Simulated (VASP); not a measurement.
Given:

```yaml
crystal:
  lattice:
    - [0.00000, 3.70492, 3.70492]
    - [3.70492, 0.00000, 3.70492]
    - [3.70492, 3.70492, 0.00000]
  atoms:
    - { symbol: K, position: [0.25000, 0.25000, 0.25000] }
    - { symbol: K, position: [0.75000, 0.75000, 0.75000] }
    - { symbol: S, position: [0.00000, 0.00000, 0.00000] }
```

The numbers are results of r2SCAN meta-GGA, VASP's PBE PAW potentials (set 64) (plane waves; VASP), not measurements. Numerical set-up: 520 eV cut-off, 6×6×6 Γ-centred mesh, tetrahedra with Blöchl corrections, potentials K_sv S.

Task: Give the energies of bands 10 to 15 at the high-symmetry points, in eV from the valence-band maximum.

Result: 
| band | Γ | X | U | L | W |
|---|---|---|---|---|---|
| 10 | -0.19 | -0.71 | -0.52 | -0.60 | -0.36 |
| 11 | -0.19 | 0.00 | -0.20 | -0.06 | -0.36 |
| 12 | -0.19 | 0.00 | -0.01 | -0.06 | -0.02 |
| 13 | 2.75 | 3.71 | 3.94 | 4.95 | 3.93 |
| 14 | 5.95 | 5.89 | 6.04 | 5.60 | 6.34 |
| 15 | 5.95 | 7.17 | 6.88 | 6.25 | 6.34 |

The gap is indirect, 2.75 eV, from the valence maximum at X to the conduction minimum at Γ.

The compound is K2S in the antifluorite structure. The cell was not relaxed at this level.
